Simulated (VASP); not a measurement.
# LuScAs2 (P1) in VASP: single point with PBE

Aim: the single point of LuScAs2 with PBE.

Everything below comes from runs of VASP 6.6.1. Logs are shortened: lines on timing, memory, paths and dates and some standing lists are left out, and cuts for length are marked.

## (1) The cell of the first run

The typed cell holds 16 atoms: a = 7.894 Å, b = 7.894 Å, c = 5.580 Å, α = 90.00°, β = 90.00°, γ = 90.00°.

## (2) Single point, PBE

Contents of INCAR:

```
SYSTEM = LuScAs2
PREC = Accurate ; ENCUT = 520
EDIFF = 1E-7 ; ISMEAR = -1
SIGMA = 0.069 ; LREAL = Auto
LASPH = .True. ; NELM = 60
ALGO = Normal ; ISIF = 2
LWAVE = .False. ; LCHARG = .True.
GGA = PE ; LELF = .True.
LVHAR = .True. ; NBANDS = 106
```

Contents of KPOINTS:

```
regular mesh
0
Gamma
  2 2 2
  0 0 0
```

Contents of POSCAR:

```
LuScAs2
1.0
    7.8937986761      0.0000000000      0.0000000000
    0.0000000000      7.8937986761      0.0000000000
    0.0000000000      0.0000000000      5.5797534964
Sc As Lu
4 8 4
Direct
    0.0004226102      0.0098934623      0.0098873543
   -0.0081389205      0.5033394140     -0.0193435069
    0.5044111414      0.0115992317     -0.0137165558
    0.5025319447      0.4948260223     -0.0000933733
   -0.0101194625     -0.0040586290      0.4933850576
    0.2498981898      0.2504867531     -0.0012165412
   -0.0115156218      0.5053476993      0.4944799088
    0.2546345660      0.7516723245      0.0041374588
    0.4894919618     -0.0007898605      0.5026904866
    0.7538151458      0.2438558518     -0.0089566681
    0.5016033677      0.5049775353      0.5177246633
    0.7657523644      0.7533381891      0.0012346424
    0.2619560094      0.2509179777      0.4992729521
    0.2476106980      0.7519754739      0.5050764343
    0.7480886253      0.2411905951      0.4986738217
    0.7459325024      0.7521749976      0.5021958411
```

Potentials or basis: VASP PAW PBE potentials, release 64 (Sc_sv, As, Lu).

Launch:

```sh
$ cat potpaw_PBE.64/Sc_sv/POTCAR potpaw_PBE.64/As/POTCAR potpaw_PBE.64/Lu/POTCAR > POTCAR
$ mpirun -np 1 vasp_std > vasp.out
```

OUTCAR:

```text
SYSTEM = LuScAs2
   PREC = Accurate
   ENCUT = 520
   EDIFF = 1E-7
   ISMEAR = -1
   LREAL = Auto
   LASPH = .True.
   NELM = 60
   ISIF = 2
   GGA = PE

 ion  position               nearest neighbor table
   1  0.000  0.010  0.010-  10 2.69   5 2.70   6 2.74  12 2.75   8 2.86   5 2.89
   2  0.992  0.503  0.981-  12 2.66   7 2.71  10 2.78   6 2.85   8 2.86   7 2.87
   3  0.504  0.012  0.986-  10 2.69   9 2.70   6 2.76   8 2.85   9 2.89  12 2.90
   4  0.503  0.495  1.000-  11 2.69   6 2.77  10 2.80   8 2.82  11 2.89  12 2.91
   5  0.990  0.996  0.493-   1 2.70  15 2.72  16 2.72  14 2.80   1 2.89  13 2.94
   6  0.250  0.250  0.999-   1 2.74   3 2.76   4 2.77  13 2.79  13 2.79   2 2.85
[... 8 lines left out ...]
  15  0.748  0.241  0.499-   5 2.72  10 2.75   9 2.80   7 2.82  10 2.83  11 2.85
  16  0.746  0.752  0.502-   5 2.72   7 2.73  11 2.74  12 2.79  12 2.80   9 2.81

  LATTYP: Found a simple tetragonal cell.
 ALAT       =     7.8937986761
 C/A-ratio  =     0.7068527746

  Lattice vectors:

 A1 = (   7.8937986761,   0.0000000000,   0.0000000000)
 A2 = (   0.0000000000,   7.8937986761,   0.0000000000)
 A3 = (   0.0000000000,   0.0000000000,   5.5797534964)

Analysis of symmetry for initial positions (statically):
=====================================================================
 Subroutine PRICEL returns:
 Original cell was already a primitive cell.

 Routine SETGRP: Setting up the symmetry group for a
 simple tetragonal supercell.

 Subroutine GETGRP returns: Found  1 space group operations
 (whereof  1 operations were pure point group operations)
 out of a pool of 16 trial point group operations.

The static configuration has the point symmetry C_1 .

Analysis of symmetry for dynamics (positions and initial velocities):
=====================================================================
 Subroutine PRICEL returns:
 Original cell was already a primitive cell.

 Routine SETGRP: Setting up the symmetry group for a
 simple tetragonal supercell.

 Subroutine GETGRP returns: Found  1 space group operations
 (whereof  1 operations were pure point group operations)
 out of a pool of 16 trial point group operations.

The dynamic configuration has the point symmetry C_1 .

 Subroutine INISYM returns: Found  1 space group operations
 (whereof  1 operations are pure point group operations),
 and found     1 'primitive' translations

----------------------------------------------------------------------------------------

                                     Primitive cell

  volume of cell :     347.6859

  direct lattice vectors                    reciprocal lattice vectors
     7.893798676  0.000000000  0.000000000     0.126681721  0.000000000  0.000000000
     0.000000000  7.893798676  0.000000000     0.000000000  0.126681721  0.000000000
     0.000000000  0.000000000  5.579753496     0.000000000  0.000000000  0.179219387

  length of vectors
     7.893798676  7.893798676  5.579753496     0.126681721  0.126681721  0.179219387

  position of ions in fractional coordinates (direct lattice)
     0.000422610  0.009893462  0.009887354
     0.991861079  0.503339414  0.980656493
     0.504411141  0.011599232  0.986283444
     0.502531945  0.494826022  0.999906627
     0.989880537  0.995941371  0.493385058
     0.249898190  0.250486753  0.998783459
[... 8 lines left out ...]
     0.748088625  0.241190595  0.498673822
     0.745932502  0.752174998  0.502195841

  ion indices of the primitive-cell ions
   primitive index   ion index
                 1           1
                 2           2
                 3           3
                 4           4
                 5           5
                 6           6
[... 8 lines left out ...]
                15          15
                16          16

----------------------------------------------------------------------------------------

 KPOINTS: regular mesh

Automatic generation of k-mesh.
 Grid dimensions read from file:
 generate k-points for:    2    2    2

 Generating k-lattice:

  Cartesian coordinates                     Fractional coordinates (reciprocal lattice)
     0.063340860  0.000000000  0.000000000     0.500000000  0.000000000  0.000000000
     0.000000000  0.063340860  0.000000000     0.000000000  0.500000000  0.000000000
     0.000000000  0.000000000  0.089609693     0.000000000  0.000000000  0.500000000

  Length of vectors
     0.063340860  0.063340860  0.089609693

  Shift w.r.t. Gamma in fractional coordinates (k-lattice)
     0.000000000  0.000000000  0.000000000

 Subroutine IBZKPT returns following result:
 ===========================================

 Found      8 irreducible k-points:

 Following reciprocal coordinates:
            Coordinates               Weight
  0.000000  0.000000  0.000000      1.000000
  0.500000  0.000000  0.000000      1.000000
  0.000000  0.500000  0.000000      1.000000
  0.500000  0.500000  0.000000      1.000000
  0.000000  0.000000  0.500000      1.000000
  0.500000  0.000000  0.500000      1.000000
  0.000000  0.500000  0.500000      1.000000
  0.500000  0.500000  0.500000      1.000000
   k-points           NKPTS =      8   k-points in BZ     NKDIM =      8   number of bands    NBANDS=    106
   number of dos      NEDOS =    301   number of ions     NIONS =     16
   total plane-waves  NPLWV = 151200
   dimension x,y,z NGX =    60 NGY =   60 NGZ =   42
   dimension x,y,z NGXF=   120 NGYF=  120 NGZF=   84
   ions per type =               4   8   4
   NGX,Y,Z   is equivalent  to a cutoff of  12.64, 12.64, 12.51 a.u.
   NGXF,Y,Z  is equivalent  to a cutoff of  25.27, 25.27, 25.03 a.u.
 SYSTEM =  LuScAs2
   PREC   = accura    normal or accurate (medium, high low for compatibility)
   ISTART =      0    job   : 0-new  1-cont  2-samecut
   ICHARG =      2    charge: 1-file 2-atom 10-const
   ISPIN  =      1    spin polarized calculation?
   LNONCOLLINEAR =      F non collinear calculations
   LSORBIT =      F    spin-orbit coupling
   LASPH  =      T    aspherical Exc in radial PAW
   ENCUT  =  520.0 eV  38.22 Ry    6.18 a.u.  14.68 14.68 10.37*2*pi/ulx,y,z
   NELM   =     60;   NELMIN=  2; NELMDL= -5     # of ELM steps
   EDIFF  = 0.1E-06   stopping-criterion for ELM
   LREAL  =      T    real-space projection
   EDIFFG = 0.1E-05   stopping-criterion for IOM
   NSW    =      0    number of steps for IOM
   IBRION =     -1    ionic relax: 0-MD 1-quasi-New 2-CG
   NFREE  =      0    steps in history (QN), initial steepest desc. (CG)
   ISIF   =      2    stress and relaxation
   ISYM   =      2    0-nonsym 1-usesym 2-fastsym
   POTIM  = 0.5000    time-step for ionic-motion
   TEBEG  =    0.0;   TEEND  =   0.0 temperature during run
   PSTRESS=    0.0 pullay stress
   NELECT =     184.0000    total number of electrons
   NUPDOWN=      -1.0000    fix difference up-down
   EMIN   =  10.00;   EMAX   =-10.00  energy-range for DOS
   EFERMI =   0.00;   METHOD = LEGACY
   ISMEAR =    -1;   SIGMA  =   0.07  broadening in eV -4-tet -1-fermi 0-gaus
   EFERMI_NEDOS =   21; number of points for ismear=-14 and -15
   IALGO  =     38    algorithm
   IMIX   =      4    mixing-type and parameters
     AMIX     =   0.40;   BMIX     =  1.00
     AMIX_MAG =   1.60;   BMIX_MAG =  1.00
  volume/ion in A,a.u.               =      21.73       146.64
  Fermi-wavevector in a.u.,A,eV,Ry     =   1.324194  2.502365 23.857690  1.753491
  Thomas-Fermi vector in A             =   2.453747
   LORBIT       =      0    0 simple, 1 ext, 2 COOP (PROOUT), +10 PAW based schemes
   GGA     = PE    functional components
   LHFCALC =     F    Hartree Fock is set to
   AEXX    =    0.0000 exact exchange contribution
   IVDW    =     0    specifies the selected vdW correction
   LEPSILON=     F    determine dielectric tensor
   LRPA    =     F    only Hartree local field effects (RPA)
 non-spin polarized calculation
  energy-cutoff  :      520.00
  volume of cell :      347.69
 maximum number of plane-waves:      9400
 NGX is ok and might be reduce to    60
   NGX = 29   NGY = 29   NGZ = 21

 number of electron     184.0000009 magnetization

 Free energy of the ion-electron system (eV)
  ---------------------------------------------------
  ext. energy  EPLUGINS =         0.00000000
  ---------------------------------------------------
  free energy    TOTEN  =      -101.80794090 eV

  energy without entropy =     -101.79857219  energy(sigma->0) =     -101.80325654

 E-fermi :   4.0934     XC(G=0): -10.5777

 val. band max:        3.8037979040   @ k =   0.0000   0.0000   0.0000
 cond. band min:       4.3530878610   @ k =   0.5000   0.5000   0.0000
 fundamental gap:      0.5492899571
 Fermi energy:         4.0934331981

 k-point     1 :       0.0000    0.0000    0.0000
  band No.  band energies     occupation
      1     -51.7532      2.00000
      2     -51.7056      2.00000
      3     -51.6698      2.00000
      4     -51.5963      2.00000
      5     -45.6651      2.00000
      6     -45.5896      2.00000
[... 96 lines left out ...]
    103       6.3006      0.00000
    104       6.5163      0.00000

 k-point     2 :       0.5000    0.0000    0.0000
  band No.  band energies     occupation
      1     -51.7532      2.00000
      2     -51.7056      2.00000
      3     -51.6698      2.00000
      4     -51.5964      2.00000
      5     -45.6651      2.00000
      6     -45.5896      2.00000
[... 634 lines left out ...]
 k-point     8 :       0.5000    0.5000    0.5000
  band No.  band energies     occupation
      1     -51.7532      2.00000
      2     -51.7056      2.00000
      3     -51.6698      2.00000
      4     -51.5964      2.00000
      5     -45.6651      2.00000
      6     -45.5896      2.00000
[... 96 lines left out ...]
    103       6.6259      0.00000
    104       6.6608      0.00000
 [bands above 104 left out]

------------------------ aborting loop because EDIFF is reached ----------------------------------------

  FORCE on cell =-STRESS in cart. coord.  units (eV):
  Direction    XX          YY          ZZ          XY          YZ          ZX
  --------------------------------------------------------------------------------------
  -------------------------------------------------------------------------------------
  Total        2.5305725      2.9130471      4.8931065     -0.1989914     -0.1434219     -0.0682267
  in kB       11.6611736     13.4236614     22.5480060     -0.9169756     -0.6609048     -0.3143966
  external PRESSURE =      15.8776137 kB  Pullay stress =       0.0000000 kB

 VOLUME and BASIS-vectors are now :
 -----------------------------------------------------------------------------
  energy-cutoff  :      520.00
  volume of cell :      347.69
      direct lattice vectors                 reciprocal lattice vectors
     7.893798676  0.000000000  0.000000000     0.126681721  0.000000000  0.000000000
     0.000000000  7.893798676  0.000000000     0.000000000  0.126681721  0.000000000
     0.000000000  0.000000000  5.579753496     0.000000000  0.000000000  0.179219387

 POSITION                                       TOTAL-FORCE (eV/Angst)
 -----------------------------------------------------------------------------------
      0.00334      0.07810      0.05517         0.265922     -0.463328     -0.398465
      7.82955      3.97326      5.47182         0.479767     -0.064022      0.396334
      3.98172      0.09156      5.50322        -0.254323     -0.622070      0.442442
      3.96689      3.90606      5.57923        -0.066944      0.384890      0.402720
      7.81392      7.86176      2.75297         0.783135      0.432311      0.374163
      1.97265      1.97729      5.57297         0.022920      0.189709      0.041300
[... 8 lines left out ...]
      5.90526      1.90391      2.78248         0.002666      0.537294     -0.279393
      5.88824      5.93752      2.80213        -0.115889     -0.037038     -0.080510
 -----------------------------------------------------------------------------------
    total drift:                                0.026633      0.019489      0.003831

  FREE ENERGIE OF THE ION-ELECTRON SYSTEM (eV)
  ---------------------------------------------------
  free  energy   TOTEN  =      -101.8079408966 eV

  energy  without entropy=     -101.7985721917  energy(sigma->0) =     -101.80325654
```

Wall time 14 min (1 thread of Intel Xeon Platinum 8259CL at 2.50GHz (Skylake/Cascade Lake), shared host); peak memory 0.5 GiB.

Results:

* Free energy: -101.8079 eV
* Pressure: 1.6 GPa
* Largest force: 1.141 eV/Å
* Band gap on the k mesh: 0.55 eV

Forces in eV/Å, atoms in the order of the input:
```
Sc   0.266 -0.463 -0.398
Sc   0.480 -0.064  0.396
Sc  -0.254 -0.622  0.442
Sc  -0.067  0.385  0.403
As   0.783  0.432  0.374
As   0.023  0.190  0.041
As   0.580 -0.545 -0.162
As   0.006 -0.034 -0.055
As   0.645 -0.095 -0.328
As  -0.130  0.470  0.405
As  -0.108 -0.247 -0.676
As  -0.773  0.039  0.008
Lu  -1.086  0.349 -0.045
Lu  -0.252 -0.294 -0.046
Lu   0.003  0.537 -0.279
Lu  -0.116 -0.037 -0.081
```

Levels at points of the mesh, in eV from the valence-band top:
| k point | band 89 | band 90 | band 91 | band 92 | band 93 | band 94 | band 95 | band 96 |
| --- | --- | --- | --- | --- | --- | --- | --- | --- |
| (0.00, 0.00, 0.00) | -0.37 | -0.10 | -0.04 | 0.00 | 1.13 | 1.17 | 1.23 | 1.56 |
| (0.50, 0.00, 0.00) | -0.55 | -0.44 | -0.38 | -0.26 | 1.25 | 1.28 | 1.41 | 1.49 |
| (0.00, 0.50, 0.00) | -0.61 | -0.50 | -0.33 | -0.24 | 1.12 | 1.27 | 1.42 | 1.60 |
| (0.50, 0.50, 0.00) | -0.21 | -0.16 | -0.14 | -0.02 | 0.55 | 0.63 | 0.66 | 0.71 |
| (0.00, 0.00, 0.50) | -0.32 | -0.30 | -0.17 | -0.13 | 0.61 | 0.79 | 2.03 | 2.44 |
| (0.50, 0.00, 0.50) | -1.16 | -1.09 | -0.94 | -0.89 | 1.67 | 1.88 | 2.24 | 2.42 |
| (0.00, 0.50, 0.50) | -1.15 | -1.09 | -0.90 | -0.85 | 1.62 | 1.92 | 2.27 | 2.39 |
| (0.50, 0.50, 0.50) | -1.37 | -1.31 | -1.27 | -1.23 | 2.36 | 2.46 | 2.50 | 2.50 |

Caveat: the k points lie up to 0.56 Å⁻¹ apart; the atoms stand as in a frame of molecular dynamics; semilocal functionals underestimate gaps, and a narrow one can read as zero; spin-orbit coupling is left out, which moves the levels of the heavy elements; forces of over 1 eV/Å act on the atoms, so gaps and moduli don't describe the material at rest.
